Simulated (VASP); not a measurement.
Computed with PBE GGA, VASP's PBE PAW potentials (set 64) (plane waves; VASP).

A VASP calculation is set up with these files.

INCAR:
```
IBRION = 2
NELECT = 253.0
EDIFF = 1E-5   ! SCF stop (eV)
LASPH = .TRUE.   ! aspherical one-centre terms
LREAL = Auto   ! projection in real space or not
ISMEAR = 0   ! Gaussian
ALGO = Fast   ! Davidson, then RMM-DIIS
NUPDOWN = 1
ISPIN = 2   ! spin-polarised
ENCUT = 400
ISIF = 2   ! forces and stress, cell fixed
EDIFFG = -0.03   ! ionic stop
ISYM = 0
SYSTEM = Al32As31
NELM = 100   ! most electronic steps
PREC = Normal
NSW = 60   ! most ionic steps
NELMIN = 4
LWAVE = .FALSE.
LMAXMIX = 4   ! l cut-off of mixed one-centre charges
GGA = PE
LORBIT = 10
SIGMA = 0.05
MAGMOM = 63*0.0159
LCHARG = .FALSE.
```

### KPOINTS
```
Automatic mesh
0
Gamma
1 1 1
0 0 0
```

POSCAR:
```
Al32As31
1
   11.4648462108     0.0000000000     0.0000000000
    0.0000000000    11.4648462108    -0.0000000000
   -0.0000000000    -0.0000000000    11.4648462108
Al As
32 31
Direct
  0.5000000000   0.0000000000   0.0000000000
  0.7500000000   0.2500000000   0.0000000000
  0.7500000000   0.0000000000   0.2500000000
  0.0000000000   0.0000000000   0.0000000000
  0.2500000000   0.2500000000   0.0000000000
  0.5000000000   0.5000000000   0.0000000000
  0.7500000000   0.7500000000   0.0000000000
  0.2500000000   0.0000000000   0.2500000000
  0.4978540000   0.2461960000   0.2537740000
  0.7504120000   0.5041280000   0.2535100000
  0.5000000000   0.0000000000   0.5000000000
  0.7539380000   0.2542630000   0.4982460000
  0.7500000000   0.0000000000   0.7500000000
  0.0000000000   0.5000000000   0.0000000000
  0.2500000000   0.7500000000   0.0000000000
  0.0000000000   0.2500000000   0.2500000000
  0.2500000000   0.5000000000   0.2500000000
  0.5000000000   0.7500000000   0.2500000000
  0.0000000000   0.0000000000   0.5000000000
  0.2500000000   0.2500000000   0.5000000000
  0.5010720000   0.5041380000   0.5014630000
  0.7500000000   0.7500000000   0.5000000000
  0.2500000000   0.0000000000   0.7500000000
  0.5000000000   0.2500000000   0.7500000000
  0.7500000000   0.5000000000   0.7500000000
  0.0000000000   0.7500000000   0.2500000000
  0.0000000000   0.5000000000   0.5000000000
  0.2500000000   0.7500000000   0.5000000000
  0.0000000000   0.2500000000   0.7500000000
  0.2500000000   0.5000000000   0.7500000000
  0.5000000000   0.7500000000   0.7500000000
  0.0000000000   0.7500000000   0.7500000000
  0.6250000000   0.1250000000   0.1250000000
  0.8750000000   0.3750000000   0.1250000000
  0.8750000000   0.1250000000   0.3750000000
  0.1250000000   0.1250000000   0.1250000000
  0.3750000000   0.3750000000   0.1250000000
  0.6250000000   0.6250000000   0.1250000000
  0.8750000000   0.8750000000   0.1250000000
  0.3750000000   0.1250000000   0.3750000000
  0.8750000000   0.6250000000   0.3750000000
  0.6250000000   0.1250000000   0.6250000000
  0.8750000000   0.3750000000   0.6250000000
  0.8750000000   0.1250000000   0.8750000000
  0.1250000000   0.6250000000   0.1250000000
  0.3750000000   0.8750000000   0.1250000000
  0.1250000000   0.3750000000   0.3750000000
  0.3750000000   0.6250000000   0.3750000000
  0.6250000000   0.8750000000   0.3750000000
  0.1250000000   0.1250000000   0.6250000000
  0.3750000000   0.3750000000   0.6250000000
  0.6250000000   0.6250000000   0.6250000000
  0.8750000000   0.8750000000   0.6250000000
  0.3750000000   0.1250000000   0.8750000000
  0.6250000000   0.3750000000   0.8750000000
  0.8750000000   0.6250000000   0.8750000000
  0.1250000000   0.8750000000   0.3750000000
  0.1250000000   0.6250000000   0.6250000000
  0.3750000000   0.8750000000   0.6250000000
  0.1250000000   0.3750000000   0.8750000000
  0.3750000000   0.6250000000   0.8750000000
  0.6250000000   0.8750000000   0.8750000000
  0.1250000000   0.8750000000   0.8750000000
```

POTCAR, in this order: Al As (PBE.64 set). Program: vasp_gam.

The resulting files:

OUTCAR:
```
 ion  position               nearest neighbor table
   1  0.500  0.000  0.000-  33 2.48  46 2.48  54 2.48  62 2.48
   2  0.750  0.250  0.000-  33 2.48  34 2.48  44 2.48  55 2.48
   3  0.750  0.000  0.250-  33 2.48  35 2.48  39 2.48  49 2.48
   4  0.000  0.000  0.000-  36 2.48  39 2.48  44 2.48  63 2.48
   5  0.250  0.250  0.000-  36 2.48  37 2.48  54 2.48  60 2.48
   6  0.500  0.500  0.000-  37 2.48  38 2.48  55 2.48  61 2.48
   7  0.750  0.750  0.000-  38 2.48  39 2.48  56 2.48  62 2.48
   8  0.250  0.000  0.250-  36 2.48  40 2.48  46 2.48  57 2.48
   9  0.498  0.246  0.254-  40 2.42  33 2.50  37 2.52
  10  0.750  0.504  0.254-  41 2.43  38 2.48  34 2.53
  11  0.500  0.000  0.500-  40 2.48  42 2.48  49 2.48  59 2.48
  12  0.754  0.254  0.498-  43 2.44  35 2.47  42 2.55
  13  0.750  0.000  0.750-  42 2.48  44 2.48  53 2.48  62 2.48
  14  0.000  0.500  0.000-  34 2.48  45 2.48  56 2.48  60 2.48
  15  0.250  0.750  0.000-  45 2.48  46 2.48  61 2.48  63 2.48
  16  0.000  0.250  0.250-  34 2.48  35 2.48  36 2.48  47 2.48
  17  0.250  0.500  0.250-  37 2.48  45 2.48  47 2.48  48 2.48
  18  0.500  0.750  0.250-  38 2.48  46 2.48  48 2.48  49 2.48
  19  0.000  0.000  0.500-  35 2.48  50 2.48  53 2.48  57 2.48
  20  0.250  0.250  0.500-  40 2.48  47 2.48  50 2.48  51 2.48
  21  0.501  0.504  0.501-  52 2.44  48 2.47  51 2.51
  22  0.750  0.750  0.500-  41 2.48  49 2.48  52 2.48  53 2.48
  23  0.250  0.000  0.750-  50 2.48  54 2.48  59 2.48  63 2.48
  24  0.500  0.250  0.750-  42 2.48  51 2.48  54 2.48  55 2.48
  25  0.750  0.500  0.750-  43 2.48  52 2.48  55 2.48  56 2.48
  26  0.000  0.750  0.250-  39 2.48  41 2.48  45 2.48  57 2.48
  27  0.000  0.500  0.500-  41 2.48  43 2.48  47 2.48  58 2.48
  28  0.250  0.750  0.500-  48 2.48  57 2.48  58 2.48  59 2.48
  29  0.000  0.250  0.750-  43 2.48  44 2.48  50 2.48  60 2.48
  30  0.250  0.500  0.750-  51 2.48  58 2.48  60 2.48  61 2.48
  31  0.500  0.750  0.750-  52 2.48  59 2.48  61 2.48  62 2.48
  32  0.000  0.750  0.750-  53 2.48  56 2.48  58 2.48  63 2.48
  33  0.625  0.125  0.125-   1 2.48   2 2.48   3 2.48   9 2.50
  34  0.875  0.375  0.125-   2 2.48  14 2.48  16 2.48  10 2.53
  35  0.875  0.125  0.375-  12 2.47   3 2.48  16 2.48  19 2.48
  36  0.125  0.125  0.125-   4 2.48   5 2.48   8 2.48  16 2.48
  37  0.375  0.375  0.125-   5 2.48   6 2.48  17 2.48   9 2.52
  38  0.625  0.625  0.125-  10 2.48   7 2.48   6 2.48  18 2.48
  39  0.875  0.875  0.125-   3 2.48   4 2.48   7 2.48  26 2.48
...
```

File OSZICAR:
```
       N       E                     dE             d eps       ncg     rms          rms(c)
DAV:   1     0.133078929930E+04    0.13308E+04   -0.90665E+04   636   0.110E+03
DAV:   2    -0.120723204893E+03   -0.14515E+04   -0.13774E+04   842   0.198E+02
DAV:   3    -0.281238879126E+03   -0.16052E+03   -0.15829E+03   752   0.661E+01
DAV:   4    -0.286388594956E+03   -0.51497E+01   -0.51069E+01   736   0.134E+01
DAV:   5    -0.286506046459E+03   -0.11745E+00   -0.11718E+00   808   0.218E+00    0.180E+01
RMM:   6    -0.279170383073E+03    0.73357E+01   -0.12308E+01   636   0.468E+00    0.103E+01
RMM:   7    -0.278390951997E+03    0.77943E+00   -0.12650E+01   640   0.475E+00    0.360E+00
RMM:   8    -0.278314236959E+03    0.76715E-01   -0.81922E-01   640   0.189E+00    0.184E+00
RMM:   9    -0.278346204404E+03   -0.31967E-01   -0.36466E-01   636   0.106E+00    0.689E-01
RMM:  10    -0.278351948659E+03   -0.57443E-02   -0.38434E-02   650   0.384E-01    0.357E-01
RMM:  11    -0.278357133291E+03   -0.51846E-02   -0.25664E-02   640   0.251E-01    0.195E-01
RMM:  12    -0.278356408582E+03    0.72471E-03   -0.98333E-03   639   0.161E-01    0.761E-02
RMM:  13    -0.278357378543E+03   -0.96996E-03   -0.42338E-03   637   0.112E-01    0.598E-02
RMM:  14    -0.278357458138E+03   -0.79595E-04   -0.64349E-04   652   0.498E-02    0.243E-02
RMM:  15    -0.278357469934E+03   -0.11796E-04   -0.17188E-04   645   0.248E-02    0.896E-03
RMM:  16    -0.278357473923E+03   -0.39894E-05   -0.53820E-05   512   0.135E-02
   1 F= -.27835747E+03 E0= -.27835659E+03  d E =-.278357E+03  mag=     1.0000
       N       E                     dE             d eps       ncg     rms          rms(c)
DAV:   1    -0.278440183855E+03   -0.82714E-01   -0.24755E+00   704   0.300E+00    0.520E-01
RMM:   2    -0.278455175817E+03   -0.14992E-01   -0.18930E-01   640   0.753E-01    0.180E-01
RMM:   3    -0.278457209342E+03   -0.20335E-02   -0.29497E-02   653   0.316E-01    0.129E-01
RMM:   4    -0.278457362269E+03   -0.15293E-03   -0.51283E-03   663   0.139E-01    0.692E-02
RMM:   5    -0.278457435934E+03   -0.73665E-04   -0.10779E-03   666   0.703E-02    0.367E-02
RMM:   6    -0.278457468483E+03   -0.32549E-04   -0.29263E-04   690   0.362E-02    0.242E-02
RMM:   7    -0.278457473794E+03   -0.53111E-05   -0.55988E-05   507   0.163E-02
   2 F= -.27845747E+03 E0= -.27845706E+03  d E =-.999999E-01  mag=     1.0000
       N       E                     dE             d eps       ncg     rms          rms(c)
DAV:   1    -0.278464095494E+03   -0.66270E-02   -0.40895E-01   704   0.122E+00    0.211E-01
RMM:   2    -0.278466428417E+03   -0.23329E-02   -0.30139E-02   637   0.305E-01    0.723E-02
RMM:   3    -0.278466746417E+03   -0.31800E-03   -0.47077E-03   648   0.129E-01    0.512E-02
RMM:   4    -0.278466769635E+03   -0.23218E-04   -0.77818E-04   654   0.561E-02    0.275E-02
RMM:   5    -0.278466781672E+03   -0.12037E-04   -0.16950E-04   632   0.291E-02    0.144E-02
RMM:   6    -0.278466787121E+03   -0.54496E-05   -0.47421E-05   479   0.153E-02
   3 F= -.27846679E+03 E0= -.27846639E+03  d E =-.109313E+00  mag=     1.0000
       N       E                     dE             d eps       ncg     rms          rms(c)
DAV:   1    -0.278472944958E+03   -0.61633E-02   -0.11246E-01   680   0.688E-01    0.123E-01
RMM:   2    -0.278473567435E+03   -0.62248E-03   -0.83858E-03   636   0.169E-01    0.444E-02
RMM:   3    -0.278473673115E+03   -0.10568E-03   -0.13760E-03   647   0.741E-02    0.324E-02
RMM:   4    -0.278473674087E+03   -0.97149E-06   -0.21925E-04   645   0.323E-02    0.156E-02
RMM:   5    -0.278473678418E+03   -0.43312E-05   -0.58846E-05   581   0.176E-02
   4 F= -.27847368E+03 E0= -.27847327E+03  d E =-.689130E-02  mag=     1.0000
       N       E                     dE             d eps       ncg     rms          rms(c)
DAV:   1    -0.278475070732E+03   -0.13966E-02   -0.66608E-02   688   0.529E-01    0.958E-02
RMM:   2    -0.278475450583E+03   -0.37985E-03   -0.50574E-03   636   0.131E-01    0.356E-02
RMM:   3    -0.278475519335E+03   -0.68752E-04   -0.84557E-04   647   0.582E-02    0.264E-02
RMM:   4    -0.278475520904E+03   -0.15689E-05   -0.13333E-04   643   0.256E-02    0.123E-02
RMM:   5    -0.278475524134E+03   -0.32308E-05   -0.38543E-05   468   0.142E-02
   5 F= -.27847552E+03 E0= -.27847510E+03  d E =-.873701E-02  mag=     1.0000
       N       E                     dE             d eps       ncg     rms          rms(c)
DAV:   1    -0.278475537993E+03   -0.17090E-04   -0.82793E-04   736   0.590E-02    0.128E-02
RMM:   2    -0.278475543751E+03   -0.57580E-05   -0.72325E-05   609   0.158E-02    0.600E-03
RMM:   3    -0.278475545138E+03   -0.13865E-05   -0.13255E-05   361   0.748E-03    0.464E-03
RMM:   4    -0.278475545280E+03   -0.14232E-06   -0.20633E-06   330   0.327E-03
   6 F= -.27847555E+03 E0= -.27847511E+03  d E =-.875816E-02  mag=     1.0000
       N       E                     dE             d eps       ncg     rms          rms(c)
DAV:   1    -0.278476795403E+03   -0.12503E-02   -0.31871E-02   650   0.355E-01    0.594E-02
RMM:   2    -0.278476951171E+03   -0.15577E-03   -0.19387E-03   636   0.819E-02    0.220E-02
RMM:   3    -0.278476979187E+03   -0.28016E-04   -0.33164E-04   647   0.363E-02    0.153E-02
RMM:   4    -0.278476981039E+03   -0.18517E-05   -0.50344E-05   513   0.158E-02
   7 F= -.27847698E+03 E0= -.27847655E+03  d E =-.143576E-02  mag=     1.0000
       N       E                     dE             d eps       ncg     rms          rms(c)
DAV:   1    -0.278477353085E+03   -0.37390E-03   -0.46850E-02   680   0.430E-01    0.717E-02
RMM:   2    -0.278477588042E+03   -0.23496E-03   -0.28834E-03   636   0.100E-01    0.277E-02
RMM:   3    -0.278477632850E+03   -0.44808E-04   -0.50739E-04   649   0.449E-02    0.197E-02
RMM:   4    -0.278477636309E+03   -0.34584E-05   -0.76165E-05   610   0.196E-02
   8 F= -.27847764E+03 E0= -.27847721E+03  d E =-.209103E-02  mag=     1.0000
       N       E                     dE             d eps       ncg     rms          rms(c)
DAV:   1    -0.278478429783E+03   -0.79693E-03   -0.31536E-02   696   0.357E-01    0.549E-02
RMM:   2    -0.278478555875E+03   -0.12609E-03   -0.15926E-03   636   0.764E-02    0.220E-02
RMM:   3    -0.278478581558E+03   -0.25683E-04   -0.29270E-04   647   0.350E-02    0.157E-02
RMM:   4    -0.278478584337E+03   -0.27782E-05   -0.48097E-05   506   0.156E-02
   9 F= -.27847858E+03 E0= -.27847817E+03  d E =-.948028E-03  mag=     1.0000
```

OUTCAR:
```
------------------------ aborting loop because EDIFF is reached ----------------------------------------
  FORCE on cell =-STRESS in cart. coord.  units (eV):
  Direction    XX          YY          ZZ          XY          YZ          ZX
  --------------------------------------------------------------------------------------
  Total       12.3403574     12.3602483     12.3047585      0.1235412      0.3106468      0.0527094
  in kB       13.1199935     13.1411411     13.0821455      0.1313462      0.3302727      0.0560394
  external PRESSURE =      13.1144267 kB  Pullay stress =       0.0000000 kB
  volume of cell :     1506.97
      direct lattice vectors                 reciprocal lattice vectors
    11.464846211  0.000000000  0.000000000     0.087223150  0.000000000  0.000000000
     0.000000000 11.464846211  0.000000000     0.000000000  0.087223150  0.000000000
     0.000000000  0.000000000 11.464846211     0.000000000  0.000000000  0.087223150
  FREE ENERGIE OF THE ION-ELECTRON SYSTEM (eV)
  ---------------------------------------------------
  free  energy   TOTEN  =      -278.4785843365 eV

  energy  without entropy=     -278.4777494643  energy(sigma->0) =     -278.47816690

 total charge

# of ion       s       p       d       tot
------------------------------------------
    1        0.398   0.359   0.000   0.756
    2        0.392   0.366   0.000   0.758
    3        0.392   0.366   0.000   0.758
    4        0.393   0.363   0.000   0.756
    5        0.398   0.358   0.000   0.756
    6        0.392   0.366   0.000   0.758
    7        0.398   0.358   0.000   0.756
    8        0.398   0.359   0.000   0.756
    9        0.421   0.322   0.000   0.743
   10        0.420   0.321   0.000   0.741
   11        0.392   0.366   0.000   0.758
   12        0.420   0.320   0.000   0.740
   13        0.398   0.358   0.000   0.756
   14        0.398   0.358   0.000   0.756
   15        0.393   0.363   0.000   0.756
   16        0.393   0.366   0.000   0.758
   17        0.392   0.366   0.000   0.758
   18        0.393   0.365   0.000   0.758
   19        0.398   0.359   0.000   0.756
   20        0.392   0.366   0.000   0.758
   21        0.420   0.322   0.000   0.742
   22        0.392   0.366   0.000   0.758
   23        0.393   0.363   0.000   0.756
   24        0.393   0.366   0.000   0.758
   25        0.392   0.366   0.000   0.758
   26        0.398   0.359   0.000   0.756
   27        0.392   0.366   0.000   0.758
   28        0.398   0.359   0.000   0.756
   29        0.398   0.358   0.000   0.756
   30        0.398   0.359   0.000   0.756
   31        0.398   0.359   0.000   0.756
   32        0.393   0.363   0.000   0.756
   33        1.197   1.657   0.025   2.880
   34        1.197   1.657   0.025   2.879
   35        1.197   1.656   0.025   2.878
   36        1.193   1.675   0.025   2.893
   37        1.197   1.657   0.025   2.879
   38        1.197   1.655   0.025   2.878
   39        1.193   1.676   0.025   2.893
   40        1.197   1.657   0.025   2.879
   41        1.197   1.656   0.025   2.879
   42        1.197   1.656   0.025   2.878
   43        1.198   1.656   0.025   2.878
   44        1.193   1.675   0.025   2.893
   45        1.193   1.675   0.025   2.893
   46        1.193   1.675   0.025   2.893
   47        1.186   1.680   0.025   2.891
   48        1.197   1.656   0.025   2.879
   49        1.186   1.680   0.025   2.891
   50        1.193   1.676   0.025   2.893
   51        1.197   1.657   0.025   2.879
   52        1.197   1.657   0.025   2.879
   53        1.193   1.675   0.025   2.893
   54        1.193   1.675   0.025   2.893
   55        1.186   1.680   0.025   2.891
   56        1.193   1.675   0.025   2.893
   57        1.199   1.646   0.024   2.870
   58        1.193   1.676   0.025   2.893
   59        1.193   1.675   0.025   2.893
   60        1.199   1.646   0.024   2.869
   61        1.193   1.675   0.025   2.893
   62        1.199   1.646   0.024   2.869
   63        1.187   1.676   0.025   2.887
--------------------------------------------------
tot         49.756  63.061   0.774 113.591

 magnetization (x)

# of ion       s       p       d       tot
------------------------------------------
    1       -0.001   0.003   0.000   0.001
    2       -0.000   0.003   0.000   0.002
    3       -0.000   0.003   0.000   0.003
    4       -0.001   0.003   0.000   0.002
    5       -0.001   0.003   0.000   0.001
    6       -0.000   0.003   0.000   0.002
    7       -0.001   0.003   0.000   0.001
    8       -0.001   0.003   0.000   0.001
    9       -0.002   0.003   0.000   0.001
   10       -0.002   0.004   0.000   0.001
   11       -0.000   0.003   0.000   0.002
   12       -0.002   0.004   0.000   0.002
   13       -0.001   0.003   0.000   0.001
   14       -0.001   0.003   0.000   0.001
   15       -0.001   0.003   0.000   0.002
   16       -0.000   0.003   0.000   0.002
   17       -0.000   0.003   0.000   0.002
   18       -0.000   0.003   0.000   0.002
...
```
(Selected blocks of OUTCAR.)

File CONTCAR:
```
Al32As31
   1.00000000000000
    11.4648462107999993    0.0000000000000000    0.0000000000000000
     0.0000000000000000   11.4648462107999993    0.0000000000000000
     0.0000000000000000    0.0000000000000000   11.4648462107999993
  Al              As
    32    31
Direct
     0.4986884140677271    0.0006137877390351    0.0005044587353938
     0.7501032600321980    0.2502406575106273    0.9993770926837776
     0.7501720004827005    0.9991714694010436    0.2500665498011708
     0.0000123055841954    0.9999829707990150    0.9999581609480304
     0.2508134088840004    0.2487990595593664    0.0006705905814440
     0.5001022741986036    0.4999629082859433    0.9993692674226438
     0.7513315912437756    0.7496502291903744    0.0004696932411225
     0.2502668109768694    0.0004418967701454    0.2485666135703261
     0.4986725943442522    0.2480417747296406    0.2493396281922254
     0.7504611635629832    0.5007806931045032    0.2508103243707183
     0.5004188180435205    0.9993118813537991    0.5005239646224798
     0.7504471672895447    0.2516109431652628    0.4989003771869779
     0.7510429153817456    0.0010443240714076    0.7492703218943160
     0.9993369928880464    0.5010984414478282    0.0007777641998337
     0.2499606761561549    0.7499715262067022    0.0000061668385622
     0.0006821101083656    0.2500636971623078    0.2498304821551604
     0.2491097067479411    0.4999665260497058    0.2499655890062412
     0.5000071571594212    0.7508899709448454    0.2498551182679469
     0.9996064629056671    0.0005330777364664    0.5013736452532377
     0.2490148046306821    0.2502195538356420    0.5003527974824554
     0.4994366273117211    0.5017620251313234    0.5014326308419049
     0.7502082291531406    0.7513192655193422    0.5002081413555521
     0.2500027792636771    0.9999940989695528    0.7500716558570836
     0.5003070586669990    0.2498096927219142    0.7504604280134913
     0.7502252756080806    0.4999908933804559    0.7511879353277143
     0.9998429408663821    0.7498225438364682    0.2486151761538182
     0.0011446587347280    0.5001532617160559    0.5002748571372123
     0.2505087846307737    0.7497327096902512    0.5014452694864088
     0.9996962054204750    0.2487067731496671    0.7499386975971373
     0.2505461977777356    0.5013003622404639    0.7496324021380616
     0.4986533266664285    0.7497692874159029    0.7499977320811153
     0.0001074370889092    0.7501282510913143    0.7501266018437693
     0.6262961518013495    0.1261373460230894    0.1262063327212890
     0.8732852626526361    0.3740902102679887    0.1267267657724674
     0.8738456445334307    0.1262635499993235    0.3738797973839642
     0.1248581726771752    0.1251269338930946    0.1249411230916944
     0.3764796625241583    0.3761107113893724    0.1266217770277641
     0.6240527318943047    0.6237027530428214    0.1263618099595798
     0.8750351622577269    0.8751742880386328    0.1250301886381366
     0.3757933720042516    0.1257852213274004    0.3767322458883123
     0.8742514260020110    0.6243305126002475    0.3765428753973707
     0.6244615204876520    0.1272109969888634    0.6228800842722679
     0.8741140905665077    0.3763416725750136    0.6240532836443159
     0.8748467618820156    0.1251089308790172    0.8753068533998548
     0.1251525302078680    0.6249382145795032    0.1250351246232361
     0.3749709833574308    0.8749274334546013    0.1249653271459987
     0.1249618627760213    0.3749884206271858    0.3749506096563628
     0.3760096664797129    0.6239398622999828    0.3737966774932055
     0.6249633040941956    0.8751013101855417    0.3750139088079877
     0.1251257194948273    0.1250307298509641    0.6251169854985189
     0.3762683045685836    0.3740534580306566    0.6238647518865907
     0.6265369683420763    0.6243750356584182    0.6243562607929055
     0.8750880662339300    0.8751726690226919    0.6252308466014095
     0.3751589013462566    0.1251379283339313    0.8747435766038620
     0.6249282807508605    0.3749040696095348    0.8750643019261198
     0.8751387059394033    0.6250695001629687    0.8750528194663800
     0.1251290691437952    0.8751324275770183    0.3751039675405302
     0.1250824052326857    0.6251669979383313    0.6251629988961500
     0.3751189900338110    0.8752118732180667    0.6251077951126216
     0.1251900273307553    0.3750836797753196    0.8752825159136585
     0.3750686929331430    0.6248856098586335    0.8753311762460219
     0.6250717806439449    0.8753060355190996    0.8750844877928254
     0.1250616259300273    0.8750320633463109    0.8750655965112651
```

The cell is charged, with a uniform compensating background, and the printed energy and pressure hold no correction for this. The supercell is sampled at Γ alone, which is coarse: total energies, pressure and levels can be off, energies of defects by several tenths of an eV.

The cell is a supercell with a defect, built from AlAs (zinc blende): vac_As, charge -2. The charge is that of the whole cell. The total moment is fixed at 1 μB, but the site moments show no unpaired electron localised at the vacancy: the four Al atoms around it (9, 10, 12 and 21) carry only 0.001 to 0.002 μB, no more than Al atoms elsewhere. The run is thus no evidence that the vacancy binds two extra electrons.
